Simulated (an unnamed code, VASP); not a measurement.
**GeF2: VASP beside the unnamed code**

One calculation is typed for both programs; each brings its own data sets. How far apart do they land? The cell is taken from a series of runs on this material, whose earlier steps may have relaxed, scaled, displaced or heated it; both programs get it as it stands.

Main program and level: unnamed code; plane waves, with VASP 6.6.1 beside it; PBE.

## 1. The structure

The cell holds 3 atoms: 1 Ge and 2 F. Its edges and angles: a = 3.773 Å, b = 3.639 Å, c = 27.600 Å, α = 90.0°, β = 90.0°, γ = 121.2°. Vacuum lies along c.

## 2. The unnamed code: zone-centre phonons, PBE, pair 1

The unnamed code runs on its PAW soft_1 files.

Second derivatives magnify differences that forces hide, and they need a tight electronic threshold.

Input file input.yaml:

```yaml
crystal:
  lattice:
    - [3.7728403662, 0.0, 0.0]
    - [-1.8864201831, 3.1117862873, 0.0]
    - [0.0, 0.0, 27.6]
  atoms:
    - { symbol: Ge, position: [0.0, 0.0, 0.3623188406] }
    - { symbol: F, position: [0.3332570176, 0.6665140352, 0.3955152491] }
    - { symbol: F, position: [0.6667429824, 0.3334859648, 0.3291224321] }
  periodic: [true, true, false]
kpoints:
  mp_grid: { grid: [9, 9, 1] }
hamiltonian:
  xc: pbe
  pseudopotentials: { kind: paw, paw: { folder: soft_1 } }
scf:
  occupations: { method: fixed }
output:
  eigenvalues: true
phonons:
  method: dfpt
```

Launch:

```
$ dft run input.yaml --threads 4 --pin off --max-ram 16384MiB --backend cpu --events-out ev --progress --plain --runs-dir out
```

Numbers of over 12 decimals in the logs are rounded to 6 here.

The program printed:

```text
Warning: crystal.symmetry: narrowed to the stabiliser of the run's FFT grids — unitary ops 4 → 2. A phonons.method: dfpt run fills in the rows of the dynamical matrix that it does not solve by its symmetry operations, which is exact only for operations that map its FFT grids onto themselves: filled in by any other, the frequencies could depend on the order in which like atoms are typed, or, by more than the grids' own error, on where the crystal sits among the grids' points. Excluded: 2 operations. The run can therefore solve more perturbations, solve them on more k-points, or both, and cost more. [rest of the remark cut]
Engine: dft, aarch64-unknown-linux-gnu
Pseudopotentials: kind: paw
Pseudopotential: Ge, paw, valence charge 14, recommended cutoff 420 eV (normal), soft_1/Ge.paw
Pseudopotential: F, paw, valence charge 7, recommended cutoff 420 eV (normal), soft_1/F.paw
Functional definition: PBE
  parameter kappa = 0.804
  parameter beta = 0.066725
  exchange = pbe_x(kappa = kappa, mu = beta*pi^2/3)
  correlation = pbe_c(beta = beta)
Crystal: 3 atoms, lattice volume = 324.032 Å³
Basis set: ecut = 420 eV, 6297 PW (Γ), exchange–correlation on 54×54×384 points (8 copies of the dense FFT grid, shifted against one another)
Bands: 18, of which v1, the nominal top of the filled ones, is band 14 counted from 1 (13 counted from 0)
Symmetry: 4 space group operations
k-points: 25 of 81 (irreducible under 2 space group operations, time reversal used)
Non-local potential: Ge, projectors of the file, l = 0: 2, l = 1: 2, l = 2: 3, l = 3: 1
Non-local potential: F, projectors of the file, l = 0: 2, l = 1: 2, l = 2: 1
PAW form: soft (Blöchl's): semilocal exchange-correlation on the pseudo side does not see the compensation charge
PAW one-centre angular grid: Ge, 590 points (default); XC on 64 Gauss nodes
PAW one-centre angular grid: F, 110 points (default); XC on 64 Gauss nodes
Initial density: superposition of atomic densities (neutral atoms: chi_scale 0, normalization atom)
Initial wavefunctions: pseudopotential atomic-orbital guess
Functional: x = pbe(κ = 0.804, μ = 0.219515), c = pbe(β = 0.066725)
SCF iter   1: F=—  HF=-5913.568647 eV  |F-HF|=—  |Δ(HF+E_count)|=         —  Δρ=4.36e-2  dr2=6.27e0  ethr=3.10e-3  ⟨swp⟩=5.0  Hψ=1956  notcnv=0  defer=47
preconditioner: auto → none  [insulator: Δε(μ)=3.973 eV  Ē_g=19.992 eV  n_scr=14 (ndim 8)  ℏωp=10.9 eV  f_vac=0.819  ε∞_Penn≈1.3]
SCF iter   2: F=—  HF=-5912.343841 eV  |F-HF|=—  |Δ(HF+E_count)|=    1.22e0  Δρ=3.88e-2  dr2=2.55e0  ethr=3.10e-3  ⟨swp⟩=4.0  Hψ=1210  notcnv=0  defer=48
SCF iter   3: F=—  HF=-5911.720374 eV  |F-HF|=—  |Δ(HF+E_count)|=   6.23e-1  Δρ=5.71e-3  dr2=1.11e-1  ethr=3.10e-3  ⟨swp⟩=2.7  Hψ=999  notcnv=0  defer=44
SCF iter   4: F=—  HF=-5911.704699 eV  |F-HF|=—  |Δ(HF+E_count)|=   1.57e-2  Δρ=3.55e-3  dr2=3.52e-2  ethr=3.98e-4  ⟨swp⟩=4.3  Hψ=1140  notcnv=0  defer=50
SCF iter   5: F=—  HF=-5911.696063 eV  |F-HF|=—  |Δ(HF+E_count)|=   8.64e-3  Δρ=1.23e-3  dr2=4.12e-3  ethr=1.26e-4  ⟨swp⟩=2.9  Hψ=668  notcnv=0  defer=50
SCF iter   6: F=—  HF=-5911.695069 eV  |F-HF|=—  |Δ(HF+E_count)|=   9.94e-4  Δρ=2.51e-4  dr2=1.88e-4  ethr=1.47e-5  ⟨swp⟩=2.9  Hψ=773  notcnv=0  defer=50
SCF iter   7: F=—  HF=-5911.695023 eV  |F-HF|=—  |Δ(HF+E_count)|=   4.61e-5  Δρ=5.53e-5  dr2=1.05e-5  ethr=6.70e-7  ⟨swp⟩=3.0  Hψ=723  notcnv=0  defer=49
SCF iter   8: F=—  HF=-5911.695024 eV  |F-HF|=—  |Δ(HF+E_count)|=   7.43e-7  Δρ=3.34e-6  dr2=3.51e-8  ethr=3.75e-8  ⟨swp⟩=2.5  Hψ=734  notcnv=0  defer=49
SCF iter   9: F=—  HF=-5911.695074 eV  |F-HF|=—  |Δ(HF+E_count)|=   5.08e-5  Δρ=1.51e-6  dr2=3.65e-9  ethr=1.25e-10  ⟨swp⟩=2.9  Hψ=925  notcnv=0  defer=48
SCF iter  10: F=—  HF=-5911.695074 eV  |F-HF|=—  |Δ(HF+E_count)|=   1.24e-9  Δρ=2.57e-7  dr2=1.09e-10  ethr=1.30e-11  ⟨swp⟩=2.2  Hψ=811  notcnv=0  defer=48
SCF iter  11: F=-5911.695074 eV  HF=-5911.695074 eV  |F-HF|=3.64e-11  |Δ(HF+E_count)|=  3.31e-10  Δρ=3.70e-8  dr2=2.12e-12  ethr=1.00e-12  ⟨swp⟩=14.5  Hψ=3460  notcnv=0
SCF 1 converged in 11 iterations: F = -5911.695074 eV  dr2 = 2.12e-12
  greatest PAW one-centre occupation: 0.999 electrons in one spin orbital (limit 2), on the Ge atom at site 0 (counted from 0), in its partial waves of l = 2
DFPT response loops at Γ: preconditioner auto → none (the input reference at scf.mixing.eps_inf says where Resta's filter doesn't serve); β = 0.50; Broyden in place of MSR1
SCF converged after 11 iterations
Free energy (F): -5911.695074 eV
Harris-Foulkes:  -5911.695074 eV  (|F-HF|=3.64e-11)
Internal energy: -5911.695074 eV  (E = F + TS)
E sigma→0 (E₀):  -5911.695074 eV
Fermi energy:    -6.878278 eV
--- Per-component energies (eV) ---
  E_band       = -562.908324
  E_kinetic    = 481.907804
  E_local      = -39593.126217  (includes V_loc(G=0)·N_el)
  E_nonlocal   = 382.711798
  E_hartree    = 19421.438000
  E_xc         = -225.352302
  E_vxc        = -261.377573  (∫ρ·V_xc dr)
  E_paw        = -2411.063576  (= ΣΔE_a)
  E_vpaw       = -415.901498  (= ΣTr[D̂ρ^β])
  E_aug_tail   = 0.001399  (compensation charges beyond the density's cutoff)
  E_ewald      = 16031.788019
  E_smearing   = -0.000000  (= −TS)
  E_closure    = 0.000000  (closes the sum)
  Σ components = -5911.695074   (vs F -5911.695074, Δ=0.00e0)
--- Band table (eV; the first three rows and the last of 25) ---
  k-point 0: bands = [... 10 lower, -10.0029, -9.9736, -9.3526, -8.7917, -4.1063, -0.7808 (-0.7808°), -0.3989, -0.3601]
  k-point 1: bands = [... 10 lower, -9.9071, -9.8232, -9.2734, -8.5110, -3.9335, -0.8555 (-0.8555°), -0.6700, -0.0529]
  k-point 2: bands = [... 10 lower, -9.8285, -9.6974, -9.1994, -7.9538, -3.5341, -1.3518, -0.4003, 0.4819]
  k-point 24: bands = [... 10 lower, -10.0311, -9.4663, -9.1713, -7.2033, -2.5977, -1.7540, -0.1587, 1.6083]
  ° read free of the cell's end (the report's vacuum.weakly_bound_levels)
--- Phonons (Γ-DFPT): 9 representative perturbations + reference, on 25 of 81 k-points (Σ response iterations 40) ---
  ASR residual: 3.785e-5 → 0.000e0 eV/Å²; symmetrization residual: 3.575e-6 eV/Å²
  The last average, over the group as it would stand without the narrowing to the FFT grids, took up to 1.259e-6 eV/Å² of the zone centre's force constants
  ASR residual per site (eV/Å²): 6.90e-6 3.68e-5 3.78e-5
  Γ frequencies (cm⁻¹): -182.69 -181.03 0.00 0.00 0.00 202.22 222.32 244.83 261.61
  non-analytic LO–TO correction: not included (Born effective charges unavailable; polar crystals: no LO–TO splitting at Γ)
```

It took 43 s on 4 threads of Arm Neoverse V1, shared host; peak memory 0.98 GiB.

In the SCF lines HF is the Harris–Foulkes energy and dr2 the Hartree energy of the density residual, in eV; the loop may stop once dr2 is under the threshold and the program's other checks hold. Hψ counts applications of the Hamiltonian.

[end of part 1 of 3]

[Lines on the potential files, build, host, timing and source positions are cut from VASP's logs without a mark.]

[Logs are printed without paths, hosts, clocks, repeated set-up lines and the standing remarks that a program may print on its own settings, such as how far it seeks lower states.]

[Hosts, paths, dates, database ids (printed as entryN), source tags and the programs' standing remarks are cut or masked in the printed files.]

[VASP runs that did not converge can be left out without a line of their own.]
